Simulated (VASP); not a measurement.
A convergence study with VASP on InAs (zinc blende): one setting is varied, all else stays as given below, so the limit is that of these other settings. Each run relaxes cell and ions from the cell shown.

```
CELL_PARAMETERS angstrom
      0.00000     3.03000     3.03000
      3.03000     0.00000     3.03000
      3.03000     3.03000     0.00000
ATOMIC_POSITIONS crystal
  In 0.00000 0.00000 0.00000
  As 0.25000 0.25000 0.25000
```

Computed with PBEsol GGA, VASP's PBE PAW potentials (set 64) (plane waves; VASP 6.6.1). The tightest run used: 550 eV cut-off, 12×12×12 Γ-centred mesh, Gaussian smearing of 0.050 eV, potentials In_d As.

The settings run are 2×2×2 mesh; 3×3×3 mesh; 4×4×4 mesh; 5×5×5 mesh; 6×6×6 mesh; 8×8×8 mesh; 9×9×9 mesh; 10×10×10 mesh; 11×11×11 mesh; 12×12×12 mesh. From which on does the relaxed volume stay within 0.1 Å³/atom of the tightest run?

From 5×5×5 mesh on: it is off by 0.097 there and by no more than 0.1 in any finer run, while 4×4×4 mesh is off by 0.276.
```json
[
 {"setting": "2×2×2 mesh", "relaxed volume (Å³/atom)": "32.433", "E (eV/atom)": "-3.3595", "irreducible k-points": "3", "difference judged (Å³/atom)": "4.198"},
 {"setting": "3×3×3 mesh", "relaxed volume (Å³/atom)": "29.143", "E (eV/atom)": "-4.0197", "irreducible k-points": "4", "difference judged (Å³/atom)": "0.908"},
 {"setting": "4×4×4 mesh", "relaxed volume (Å³/atom)": "28.511", "E (eV/atom)": "-4.1760", "irreducible k-points": "8", "difference judged (Å³/atom)": "0.276"},
 {"setting": "5×5×5 mesh", "relaxed volume (Å³/atom)": "28.332", "E (eV/atom)": "-4.2207", "irreducible k-points": "10", "difference judged (Å³/atom)": "0.097"},
 {"setting": "6×6×6 mesh", "relaxed volume (Å³/atom)": "28.273", "E (eV/atom)": "-4.2355", "irreducible k-points": "16", "difference judged (Å³/atom)": "0.038"},
 {"setting": "8×8×8 mesh", "relaxed volume (Å³/atom)": "28.242", "E (eV/atom)": "-4.2434", "irreducible k-points": "29", "difference judged (Å³/atom)": "0.008"},
 {"setting": "9×9×9 mesh", "relaxed volume (Å³/atom)": "28.239", "E (eV/atom)": "-4.2444", "irreducible k-points": "35", "difference judged (Å³/atom)": "0.004"},
 {"setting": "10×10×10 mesh", "relaxed volume (Å³/atom)": "28.237", "E (eV/atom)": "-4.2449", "irreducible k-points": "47", "difference judged (Å³/atom)": "0.002"},
 {"setting": "11×11×11 mesh", "relaxed volume (Å³/atom)": "28.235", "E (eV/atom)": "-4.2451", "irreducible k-points": "56", "difference judged (Å³/atom)": "0.000"},
 {"setting": "12×12×12 mesh", "relaxed volume (Å³/atom)": "28.235", "E (eV/atom)": "-4.2453", "irreducible k-points": "72", "difference judged (Å³/atom)": "0.000"}
]
```

The compound is InAs in the zinc blende structure.
